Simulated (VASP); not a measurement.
# Co13Si7 in VASP: notebook

Co13Si7 is run at these levels: PBE; tasks: single point.

Everything below comes from runs of VASP 6.6.1. Logs are shortened: lines on timing, memory, paths and dates and some standing lists are left out, and cuts for length are marked.

### Step 1. The cell of the first run

The cell holds a disordered packing, 20 atoms: a = 6.500 Å, b = 6.204 Å, c = 6.360 Å, α = 92.92°, β = 85.17°, γ = 89.87°.

### Step 2. Single point, PBE

The input, INCAR:

```
SYSTEM = Co13Si7
PREC = Accurate
ENCUT = 520
EDIFF = 1E-6
ISMEAR = -1
SIGMA = 0.1568
LREAL = Auto
LASPH = .TRUE.
NELM = 100
ALGO = Normal
ISIF = 2
LWAVE = .FALSE.
LCHARG = .TRUE.
GGA = PE
LELF = .TRUE.
LVHAR = .TRUE.
ISYM = 0
NBANDS = 88
```

The input, KPOINTS:

```
Automatic mesh
0
Gamma
  1 1 1
  0.25 0.25 0.25
```

The input, POSCAR:

```
Co13Si7
1.0
    6.4939510000      0.0105820000      0.2710780000
    0.0105820000      6.2018580000     -0.1606020000
    0.2710780000     -0.1606020000      6.3520220000
Co Si
13 7
Direct
    0.6919673693      0.9184303715      0.0973409135
    0.4216563426      0.1163574814      0.9401909323
    0.5690695331      0.6892060381      0.4013204988
    0.5198159877      0.6564878212      0.8254874714
    0.7533953685      0.1150514680      0.7763371390
    0.1803142541      0.5175420146      0.0517874553
   -0.0910247496      0.2254735660      0.1356447306
    0.7994301715      0.5832973561      0.1554024514
    0.0943297683      0.0300561135      0.7437824282
    0.7261764450      0.3129581774      0.4415298390
    0.1532087590      0.3252003626      0.3906534493
    0.8508658469      0.7131629498      0.7248179216
    0.2476037081      0.8926578695      0.2972596318
    0.0909257298      0.8388219436      1.0263368919
    0.8406852885      0.9763887662      0.4587527723
    0.0495057157      0.6624926058      0.4111650947
    0.9660382768      0.3843665482      0.7469045782
    0.3124130658      0.3593446985      0.6983645787
    0.4076278863      0.9273827813      0.6186961533
    0.4964148106      0.3295736467      0.1784910463
```

Potentials or basis: VASP PAW PBE potentials, release 64 (Co, Si).

The run is started by

```bash
$ cat potpaw_PBE.64/Co/POTCAR potpaw_PBE.64/Si/POTCAR > POTCAR
$ mpirun -np 1 vasp_std > vasp.out
```

OUTCAR:

```text
SYSTEM = Co13Si7
   PREC = Accurate
   ENCUT = 520
   EDIFF = 1E-6
   ISMEAR = -1
   LREAL = Auto
   LASPH = .TRUE.
   NELM = 100
   ISIF = 2
   GGA = PE
   ISYM = 0

 ion  position               nearest neighbor table
   1  0.692  0.918  0.097-   8 2.25   7 2.39   5 2.44   2 2.45   3 2.53  15 2.58   4 2.63  14 2.64
                            12 2.75  20 2.85  13 3.06
   2  0.422  0.116  0.940-  20 2.05  19 2.31   5 2.31  18 2.36   1 2.45   9 2.60  14 2.79  13 2.87
                             6 2.96   4 2.96
   3  0.569  0.689  0.401-   8 2.15  19 2.18   1 2.53  15 2.55  10 2.58  13 2.59  20 2.65   4 2.71
                            12 2.87  16 3.13
   4  0.520  0.656  0.825-  12 2.23  19 2.34  18 2.43   1 2.63   6 2.70   3 2.71   8 2.94   2 2.96
                            20 3.10
   5  0.753  0.115  0.776-  17 2.18  15 2.18   9 2.27   2 2.31   1 2.44  10 2.53  12 2.57   7 2.64
                            19 2.77
   6  0.180  0.518  0.052-  14 2.09  18 2.49  16 2.49  11 2.51   8 2.53  20 2.57   7 2.58  17 2.58
                             4 2.70  13 2.79   2 2.96
   7  0.909  0.225  0.136-  10 2.23   8 2.32   1 2.39  11 2.42   6 2.58   5 2.64  15 2.64  14 2.70
                            17 2.71  20 2.74   9 2.88
   8  0.799  0.583  0.155-   3 2.15   1 2.25   7 2.32  16 2.43  20 2.52   6 2.53  10 2.55  14 2.58
                            12 2.89  17 2.94   4 2.94  15 3.06
   9  0.094  0.030  0.744-  14 2.20  19 2.20   5 2.27  17 2.35  18 2.50  12 2.53  15 2.56   2 2.60
[... 21 lines left out ...]
  20  0.496  0.330  0.178-   2 2.05  10 2.34  11 2.51   8 2.52   6 2.57   3 2.65   7 2.74   1 2.85
                             4 3.10

IMPORTANT INFORMATION: All symmetrisations will be switched off!
NOSYMM: (Re-)initialisation of all symmetry stuff for point group C_1.

----------------------------------------------------------------------------------------

                                     Primitive cell

  volume of cell :     255.2000

  direct lattice vectors                    reciprocal lattice vectors
     6.493951000  0.010582000  0.271078000     0.154265436 -0.000433984 -0.006594383
     0.010582000  6.201858000 -0.160602000    -0.000433984  0.161348863  0.004098001
     0.271078000 -0.160602000  6.352022000    -0.006594383  0.004098001  0.157815218

  length of vectors
     6.499614977  6.203946134  6.359831741     0.154406927  0.161401480  0.158006084

  position of ions in fractional coordinates (direct lattice)
     0.691967369  0.918430372  0.097340913
     0.421656343  0.116357481  0.940190932
     0.569069533  0.689206038  0.401320499
     0.519815988  0.656487821  0.825487471
     0.753395369  0.115051468  0.776337139
     0.180314254  0.517542015  0.051787455
[... 12 lines left out ...]
     0.407627886  0.927382781  0.618696153
     0.496414811  0.329573647  0.178491046

  ion indices of the primitive-cell ions
   primitive index   ion index
                 1           1
                 2           2
                 3           3
[... 78 lines left out ...]
   EMIN   =  10.00;   EMAX   =-10.00  energy-range for DOS
   EFERMI =   0.00;   METHOD = LEGACY
   ISMEAR =    -1;   SIGMA  =   0.16  broadening in eV -4-tet -1-fermi 0-gaus
   EFERMI_NEDOS =   21; number of points for ismear=-14 and -15
   IALGO  =     38    algorithm
   IMIX   =      4    mixing-type and parameters
     AMIX     =   0.40;   BMIX     =  1.00
     AMIX_MAG =   1.60;   BMIX_MAG =  1.00
  volume/ion in A,a.u.               =      12.76        86.11
  Fermi-wavevector in a.u.,A,eV,Ry     =   1.355930  2.562336 25.014937  1.838546
  Thomas-Fermi vector in A             =   2.482976
   LORBIT       =      0    0 simple, 1 ext, 2 COOP (PROOUT), +10 PAW based schemes
   GGA     = PE    functional components
   LHFCALC =     F    Hartree Fock is set to
   AEXX    =    0.0000 exact exchange contribution
   IVDW    =     0    specifies the selected vdW correction
   LEPSILON=     F    determine dielectric tensor
   LRPA    =     F    only Hartree local field effects (RPA)
 non-spin polarized calculation
  energy-cutoff  :      520.00
  volume of cell :      255.20
 maximum number of plane-waves:      6868
 NGX is ok and might be reduce to    48
   NGX = 25   NGY = 23   NGZ = 23

 number of electron     145.0000031 magnetization

 Free energy of the ion-electron system (eV)
  ---------------------------------------------------
  ext. energy  EPLUGINS =         0.00000000
  ---------------------------------------------------
  free energy    TOTEN  =      -126.60839582 eV

  energy without entropy =     -124.24820125  energy(sigma->0) =     -125.42829853

 E-fermi :   9.1020     XC(G=0): -12.0711

 val. band max:        9.0870085886   @ k =   0.2500   0.2500   0.2500
 cond. band min:       9.1225127893   @ k =   0.2500   0.2500   0.2500
 fundamental gap:      0.0355042006
 Fermi energy:         9.1020328075

 k-point     1 :       0.2500    0.2500    0.2500
  band No.  band energies     occupation
      1      -2.1819      2.00000
      2      -1.1198      2.00000
      3      -0.1842      2.00000
      4       0.3833      2.00000
      5       0.7700      2.00000
      6       1.6218      2.00000
[... 76 lines left out ...]
     83      10.4382      0.00040
     84      10.7927      0.00004
 [bands above 84 left out]

------------------------ aborting loop because EDIFF is reached ----------------------------------------

  FORCE on cell =-STRESS in cart. coord.  units (eV):
  Direction    XX          YY          ZZ          XY          YZ          ZX
  --------------------------------------------------------------------------------------
  -------------------------------------------------------------------------------------
  Total       -2.6194803     -0.6337092    -11.8361835     -5.7888383      1.9170067     -2.7285982
  in kB      -16.4454204     -3.9785044    -74.3090204    -36.3430409     12.0352047    -17.1304763
  external PRESSURE =     -31.5776484 kB  Pullay stress =       0.0000000 kB

 VOLUME and BASIS-vectors are now :
 -----------------------------------------------------------------------------
  energy-cutoff  :      520.00
  volume of cell :      255.20
      direct lattice vectors                 reciprocal lattice vectors
     6.493951000  0.010582000  0.271078000     0.154265436 -0.000433984 -0.006594383
     0.010582000  6.201858000 -0.160602000    -0.000433984  0.161348863  0.004098001
     0.271078000 -0.160602000  6.352022000    -0.006594383  0.004098001  0.157815218

 POSITION                                       TOTAL-FORCE (eV/Angst)
 -----------------------------------------------------------------------------------
      4.52971      5.68766      0.65839        -0.169599      0.580073      0.185371
      2.99431      0.57510      6.06773        -2.143499     -1.388840     -0.823730
      3.81159      4.21593      2.59277        -0.468372     -0.286946      0.942051
      3.60638      3.94437      5.27899        -1.190887     -0.277027      0.242312
      5.10418      0.59682      5.11706        -2.054409     -0.177726      0.515215
      1.19047      3.20331      0.29472         0.707367     -2.378335     -0.415433
[... 12 lines left out ...]
      2.82464      5.65645      3.89153         0.901619      0.221120      0.367300
      3.27557      2.02056      1.21542         0.951878      1.742516      1.859581
 -----------------------------------------------------------------------------------
    total drift:                               -0.001249      0.001801     -0.001306

  FREE ENERGIE OF THE ION-ELECTRON SYSTEM (eV)
  ---------------------------------------------------
  free  energy   TOTEN  =      -126.6083958162 eV

  energy  without entropy=     -124.2482012487  energy(sigma->0) =     -125.42829853
```

stdout:

```text
POSCAR found type information on POSCAR CoSi
 POSCAR found :  2 types and      20 ions
 scaLAPACK will be used
 LDA part: xc-table for (Slater+PW92), standard interpolation
 POSCAR, INCAR and KPOINTS ok, starting setup
 FFT: planning ... GRIDC
 FFT: planning ... GRID_SOFT
 FFT: planning ... GRID
 WAVECAR not read
 entering main loop
```

Wall time 88 s (1 thread of Intel Xeon 6975P-C (Granite Rapids), shared host); peak memory 0.32 GiB.

Results:

| Property | Result |
| --- | --- |
| Free energy | -126.6084 eV |
| Pressure | -3.2 GPa |
| Largest force | 3.424 eV/Å |
| Band gap on the k mesh | zero (an odd number of electrons rules out a gap without spin polarisation) |

Forces on the atoms (eV/Å):
```
Co  -0.170  0.580  0.185
Co  -2.143 -1.389 -0.824
Co  -0.468 -0.287  0.942
Co  -1.191 -0.277  0.242
Co  -2.054 -0.178  0.515
Co   0.707 -2.378 -0.415
Co   0.931 -1.454 -1.582
Co   0.792 -0.753 -1.515
Co   0.677  0.594 -0.911
Co  -0.559  1.670  1.284
Co   0.198 -1.118  0.446
Co   0.258  1.007  0.445
Co   2.269  2.395  0.916
Si  -1.706  1.527 -2.040
Si  -0.238 -0.339 -1.428
Si  -0.806 -2.511  0.492
Si  -0.958  0.637  0.843
Si   2.607  0.311  0.178
Si   0.902  0.221  0.367
Si   0.952  1.743  1.860
```

Levels at points of the mesh, in eV from the Fermi level:
| k point | band 71 | band 72 | band 73 | band 74 | band 75 | band 76 |
| --- | --- | --- | --- | --- | --- | --- |
| (0.25, 0.25, 0.25) | -0.18 | -0.09 | -0.02 | 0.02 | 0.09 | 0.21 |

Caveat: the k points lie up to 1.01 Å⁻¹ apart, too coarse for converged energies and pressures of a metal; the atoms stand as in a frame of molecular dynamics; the run has no spin polarisation.

### Step 3. Single point, PBE

The input, INCAR:

```
ALGO = Normal ; EDIFF = 1E-6
ENCUT = 520 ; GGA = PE
ISIF = 2 ; ISMEAR = -1
ISYM = 0 ; LASPH = T
LCHARG = T ; LELF = T
LREAL = Auto ; LVHAR = T
LWAVE = F ; NBANDS = 88
NELM = 60 ; PREC = Accurate
SIGMA = 0.1568
```

KPOINTS is that of step 2.

The input, POSCAR:

```
Co13Si7
1.0
    6.4939510000      0.0105820000      0.2710780000
    0.0105820000      6.2018580000     -0.1606020000
    0.2710780000     -0.1606020000      6.3520220000
Co Si
13 7
Direct
    0.6140019608      0.9086814465      0.1347534115
    0.3417331439      0.1192064426      1.0932656493
    0.5315257655      0.6292307999      0.4829060390
    0.4720820417      0.6614481143      0.9080076918
    0.7028343196      0.1445113951      0.8527698578
    0.2136141024      0.4760228548      0.0581537877
   -0.0123589832      0.2046533848      0.0590493848
    0.8630096346      0.5877458126      0.1602497956
    0.1006745308      0.0780751636      0.6973724866
    0.7491496398      0.3097629233      0.5001255599
    0.1632186999      0.2817839001      0.3330588369
    0.8099110929      0.7958335166      0.7426553899
    0.3035955922      0.8987276710      0.3692360284
    0.0914323743      0.8553121119      0.9678385136
    0.8538717208      0.9323235844      0.4129845888
    0.0339210833      0.5959830691      0.4785576645
    0.8935510774      0.4588851145      0.7967639010
    0.3796305400      0.3638005450      0.6537127245
    0.4380334389      0.9552289102      0.6643773345
    0.5344985509      0.4296739327      0.1535085513
```

Potentials or basis: VASP PAW PBE potentials, release 64 (Co, Si).

The run is started by

```bash
$ cat potpaw_PBE.64/Co/POTCAR potpaw_PBE.64/Si/POTCAR > POTCAR
$ mpirun -np 1 vasp_std > vasp.out
```

OUTCAR:

```text
EDIFF = 1E-6
   ENCUT = 520
   GGA = PE
   ISIF = 2
   ISMEAR = -1
   ISYM = 0
   LASPH = T
   LREAL = Auto
   NELM = 60
   PREC = Accurate

 ion  position               nearest neighbor table
   1  0.614  0.909  0.135-   2 2.24   4 2.30   5 2.41  13 2.41  15 2.45   8 2.58  12 2.76   3 2.90
                            20 3.02   7 3.07
   2  0.342  0.119  0.093-  11 2.06   1 2.24  13 2.28  20 2.33   7 2.39   6 2.39  14 2.46   5 2.70
                            19 2.88   9 3.08   4 3.11
   3  0.532  0.629  0.483-  18 2.21  19 2.33  20 2.38  13 2.41  10 2.44   4 2.70  12 2.72  15 2.84
                             8 2.85   1 2.90
   4  0.472  0.661  0.908-   6 2.22  20 2.24   1 2.30  19 2.47  18 2.50  12 2.52   3 2.70  14 2.74
                            17 3.03   2 3.11
   5  0.703  0.145  0.853-  12 2.33  17 2.34   7 2.38   1 2.41  19 2.45  10 2.51  20 2.70   2 2.70
                             9 2.71  18 2.91  15 3.11
   6  0.214  0.476  0.058-  11 2.18   4 2.22   7 2.24  20 2.24   2 2.39   8 2.41  14 2.59  18 2.76
                            17 2.77  16 2.89
   7  0.988  0.205  0.059-  11 2.20   6 2.24  14 2.30   5 2.38   2 2.39   9 2.44  17 2.47   8 2.54
[... 194 lines left out ...]
      1      -1.8615      2.00000
      2      -0.5244      2.00000
      3      -0.0933      2.00000
      4       0.4245      2.00000
      5       0.8660      2.00000
      6       1.4884      2.00000
[... 76 lines left out ...]
     83      10.2508      0.00198
     84      10.6929      0.00012
 [bands above 84 left out]

------------------------ aborting loop because EDIFF is reached ----------------------------------------

  FORCE on cell =-STRESS in cart. coord.  units (eV):
  Direction    XX          YY          ZZ          XY          YZ          ZX
  --------------------------------------------------------------------------------------
  -------------------------------------------------------------------------------------
  Total      -16.4573747     -7.7430413     -8.5047714     -2.7974999     -3.4629120     -1.7632221
  in kB     -103.3214288    -48.6117688    -53.3940041    -17.5630493    -21.7405885    -11.0697259
  external PRESSURE =     -68.4424006 kB  Pullay stress =       0.0000000 kB

 VOLUME and BASIS-vectors are now :
 -----------------------------------------------------------------------------
  energy-cutoff  :      520.00
  volume of cell :      255.20
      direct lattice vectors                 reciprocal lattice vectors
     6.493951000  0.010582000  0.271078000     0.154265436 -0.000433984 -0.006594383
     0.010582000  6.201858000 -0.160602000    -0.000433984  0.161348863  0.004098001
     0.271078000 -0.160602000  6.352022000    -0.006594383  0.004098001  0.157815218

 POSITION                                       TOTAL-FORCE (eV/Angst)
 -----------------------------------------------------------------------------------
      4.03344      5.62037      0.87646         1.697644     -0.410558      0.743773
      2.24574      0.72794      0.66592         1.677458     -0.960625     -3.651087
      3.58927      3.83047      3.11046         0.594167      0.337871     -0.435601
      3.31882      3.96138      5.78943         0.146550      0.876619     -1.443178
      4.79687      0.76672      5.58413        -1.468469      0.444165     -0.461967
      1.40800      2.94515      0.35085        -0.819888      1.645569     -1.859837
[... 12 lines left out ...]
      3.03477      5.82213      4.18547         1.192322      0.118783      1.469339
      3.51717      2.64578      1.05097         1.097693     -0.788437      1.122598
 -----------------------------------------------------------------------------------
    total drift:                               -0.001271     -0.002577     -0.002643

  FREE ENERGIE OF THE ION-ELECTRON SYSTEM (eV)
  ---------------------------------------------------
  free  energy   TOTEN  =      -127.5543715402 eV

  energy  without entropy=     -125.1628047878  energy(sigma->0) =     -126.35858816
```

OSZICAR:

```text
N       E                     dE             d eps       ncg     rms          rms(c)
DAV:   1     0.113405940730E+04    0.11341E+04   -0.60288E+04   176   0.192E+03
DAV:   2    -0.132055669021E+02   -0.11473E+04   -0.11162E+04   176   0.428E+02
DAV:   3    -0.132812595470E+03   -0.11961E+03   -0.10681E+03   176   0.167E+02
[... 24 lines left out ...]
DAV:  28    -0.127554408557E+03    0.74800E-04   -0.10283E-04   328   0.119E-01    0.967E-02
DAV:  29    -0.127554376252E+03    0.32306E-04   -0.47169E-05   264   0.605E-02    0.345E-02
DAV:  30    -0.127554373830E+03    0.24215E-05   -0.99697E-06   192   0.223E-02    0.224E-02
DAV:  31    -0.127554371944E+03    0.18863E-05   -0.15672E-06   112   0.120E-02    0.978E-03
DAV:  32    -0.127554371540E+03    0.40360E-06   -0.12834E-06    88   0.571E-03
   1 F= -.12755437E+03 E0= -.12635859E+03  d E =-.239157E+01
```

stdout:

```text
POSCAR found type information on POSCAR CoSi
 POSCAR found :  2 types and      20 ions
 scaLAPACK will be used
 LDA part: xc-table for (Slater+PW92), standard interpolation
 POSCAR, INCAR and KPOINTS ok, starting setup
 FFT: planning ... GRIDC
 FFT: planning ... GRID_SOFT
 FFT: planning ... GRID
 WAVECAR not read
 entering main loop
```

Wall time 1.7 min (1 thread of Intel Xeon 6975P-C (Granite Rapids), shared host); peak memory 0.32 GiB.

What came out:

- Free energy: -127.5544 eV
- Pressure: -6.8 GPa
- Largest force: 4.985 eV/Å
- Band gap on the k mesh: zero (an odd number of electrons rules out a gap without spin polarisation)

Forces in eV/Å, atoms in the order of the input:
```
Co   1.698 -0.411  0.744
Co   1.677 -0.961 -3.651
Co   0.594  0.338 -0.436
Co   0.147  0.877 -1.443
Co  -1.468  0.444 -0.462
Co  -0.820  1.646 -1.860
Co  -1.981 -0.694  0.065
Co  -0.653  0.949  0.558
Co  -0.053  1.035 -1.213
Co   0.735 -0.365 -0.403
Co  -0.983 -0.092  4.886
Co   0.252 -0.128  0.235
Co  -1.721 -0.477 -0.604
Si   0.270 -1.045  0.585
Si   0.005  0.794 -0.468
Si   0.516  0.994 -1.097
Si  -0.086 -1.594  1.385
Si  -0.418 -0.641  0.587
Si   1.192  0.119  1.469
Si   1.098 -0.788  1.123
```

Caveat: the k points lie up to 1.01 Å⁻¹ apart, too coarse for converged energies and pressures of a metal; the atoms stand as in a frame of molecular dynamics; the run has no spin polarisation.

(Continued in part 2 of 2.)
